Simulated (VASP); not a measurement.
A VASP calculation is set up with these files.

File KPOINTS:
```
k-points along high-symmetry lines
5
Line-mode
Reciprocal
  0.000000   0.000000   0.000000 ! GAMMA
  0.500000   0.000000   0.000000 ! M

  0.500000   0.000000   0.000000 ! M
  0.333333   0.333333   0.000000 ! K

  0.333333   0.333333   0.000000 ! K
  0.000000   0.000000   0.000000 ! GAMMA

  0.000000   0.000000   0.000000 ! GAMMA
  0.000000   0.000000   0.500000 ! A

  0.000000   0.000000   0.500000 ! A
  0.500000   0.000000   0.500000 ! L

  0.500000   0.000000   0.500000 ! L
  0.333333   0.333333   0.500000 ! H

  0.333333   0.333333   0.500000 ! H
  0.000000   0.000000   0.500000 ! A

  0.500000   0.000000   0.500000 ! L
  0.500000   0.000000   0.000000 ! M

  0.333333   0.333333   0.500000 ! H
  0.333333   0.333333   0.000000 ! K
```

**INCAR**
```
SYSTEM = TiBr2
PREC = Accurate
ENCUT = 400
EDIFF = 1E-6
NELM = 100
ALGO = Normal
LREAL = .FALSE.
LASPH = .TRUE.
ISMEAR = 1
SIGMA = 0.1
GGA = PE
LMAXMIX = 4
ISPIN = 2
LORBIT = 10
LWAVE = .FALSE.
LCHARG = .FALSE.
ISIF = 2
```

File POSCAR:
```
TiBr2
1
    3.8813800000     0.0000000000     0.0000000000
   -1.9406900000     3.3613740000     0.0000000000
    0.0000000000     0.0000000000     6.4235300000
Ti Br
1 2
Direct
  0.0000000000   0.0000000000   0.0000000000
  0.3333330000   0.6666670000   0.2348800000
  0.6666670000   0.3333330000   0.7651200000
```

POTCAR, in this order: Ti_sv Br (PBE.64 set). Program: vasp_std. The INCAR's line for the spin-polarised start is left out here.

Output

**standard output**
```
 POSCAR found type information on POSCAR TiBr
 POSCAR found :  2 types and       3 ions
 Reading from existing POTCAR
 Reading from existing POTCAR
 LDA part: xc-table for (Slater+PW92), standard interpolation
 POSCAR, INCAR and KPOINTS ok, starting setup
 WAVECAR not read
 entering main loop
       N       E                     dE             d eps       ncg     rms          rms(c)
DAV:   1     0.214967450893E+03    0.21497E+03   -0.10484E+04  3240   0.111E+03
DAV:   2     0.423131283833E+01   -0.21074E+03   -0.20644E+03  3910   0.315E+02
DAV:   3    -0.138049669321E+02   -0.18036E+02   -0.17810E+02  4292   0.962E+01
DAV:   4    -0.144563992004E+02   -0.65143E+00   -0.64677E+00  4838   0.171E+01
DAV:   5    -0.144797948093E+02   -0.23396E-01   -0.23363E-01  4558   0.249E+00    0.907E+00
DAV:   6    -0.138212664753E+02    0.65853E+00   -0.55853E+00  4304   0.200E+01    0.572E+00
DAV:   7    -0.139041310499E+02   -0.82865E-01   -0.38141E-01  3960   0.592E+00    0.221E+00
DAV:   8    -0.139111096514E+02   -0.69786E-02   -0.96695E-02  4024   0.263E+00    0.118E+00
DAV:   9    -0.139137559813E+02   -0.26463E-02   -0.18730E-02  3804   0.938E-01    0.441E-01
DAV:  10    -0.139145573480E+02   -0.80137E-03   -0.30899E-03  4520   0.400E-01    0.145E-01
DAV:  11    -0.139148995708E+02   -0.34222E-03   -0.47292E-04  4130   0.155E-01    0.566E-02
DAV:  12    -0.139150125664E+02   -0.11300E-03   -0.21923E-04  3664   0.999E-02    0.239E-02
DAV:  13    -0.139150276495E+02   -0.15083E-04   -0.15413E-05  4274   0.331E-02    0.158E-02
DAV:  14    -0.139150369243E+02   -0.92748E-05   -0.48674E-06  3608   0.167E-02    0.864E-03
DAV:  15    -0.139150432418E+02   -0.63175E-05   -0.77486E-06  3552   0.168E-02    0.305E-03
DAV:  16    -0.139150435369E+02   -0.29514E-06   -0.36583E-07  2190   0.488E-03
   1 F= -.13915044E+02 E0= -.13914333E+02  d E =-.213060E-02  mag=     2.0000
```

File OUTCAR:
```
------------------------ aborting loop because EDIFF is reached ----------------------------------------
  FORCE on cell =-STRESS in cart. coord.  units (eV):
  Direction    XX          YY          ZZ          XY          YZ          ZX
  --------------------------------------------------------------------------------------
  Total        0.1344590      0.1344590     -0.1296378     -0.0000000      0.0000000     -0.0000000
  in kB        2.5705364      2.5705369     -2.4783656     -0.0000000      0.0000000     -0.0000000
  external PRESSURE =       0.8875692 kB  Pullay stress =       0.0000000 kB
  volume of cell :       83.81
      direct lattice vectors                 reciprocal lattice vectors
     3.881380000  0.000000000  0.000000000     0.257640324  0.148748696  0.000000000
    -1.940690000  3.361374000  0.000000000     0.000000000  0.297497392  0.000000000
     0.000000000  0.000000000  6.423530000     0.000000000  0.000000000  0.155677641
 POSITION                                       TOTAL-FORCE (eV/Angst)
 -----------------------------------------------------------------------------------
      0.00000      0.00000      0.00000         0.000000      0.000000      0.000000
     -0.00000      2.24092      1.50876        -0.000000      0.000000     -0.171827
      1.94069      1.12046      4.91477         0.000000     -0.000000      0.171827
 -----------------------------------------------------------------------------------
    total drift:                               -0.000000     -0.000000      0.000000
  FREE ENERGIE OF THE ION-ELECTRON SYSTEM (eV)
  ---------------------------------------------------
  free  energy   TOTEN  =       -13.9150435369 eV

  energy  without entropy=      -13.9129129390  energy(sigma->0) =      -13.91433334

 total charge

# of ion       s       p       d       tot
------------------------------------------
    1        2.112   6.044   1.995  10.151
    2        1.604   3.276   0.025   4.905
    3        1.604   3.276   0.025   4.905
--------------------------------------------------
tot          5.320  12.597   2.044  19.961

 magnetization (x)

# of ion       s       p       d       tot
------------------------------------------
    1        0.019   0.011   1.552   1.582
    2       -0.001  -0.027   0.014  -0.013
    3       -0.001  -0.027   0.014  -0.013
--------------------------------------------------
tot          0.018  -0.043   1.580   1.555
```
(Selected blocks of OUTCAR.)

### Question
Read input and log: which fault does this run have?
(A) molecular dynamics (IBRION = 0) was asked for without POTIM
(B) LDAUL, LDAUU and LDAUJ hold more entries than there are species
(C) a line-mode KPOINTS file was used for a self-consistent run
(D) the Γ-only program was given a k-mesh

### Answer
C, a line-mode KPOINTS file was used for a self-consistent run. The run ends without an error. Against the sound run, the energy per atom (σ→0) rises by 0.116 eV/atom; the pressure rises by 0.84 GPa; the largest force rises by 0.132 eV/Å; the cell moment stays essentially unchanged.

To mend it, correct KPOINTS.
KPOINTS:
```
Automatic mesh
0
Gamma
7 7 4
0 0 0
```
The mended run (PBE GGA, plane waves, VASP's PBE PAW potentials (set 64)) converges, and its OSZICAR ends with
```
   1 F= -.14261387E+02 E0= -.14261798E+02  d E =0.123351E-02  mag=     2.0000
```

The structure comes from a computed database's TiBr2 entry (P-3m1); how it stands against other phases isn't given here. The cell was not relaxed at this level.
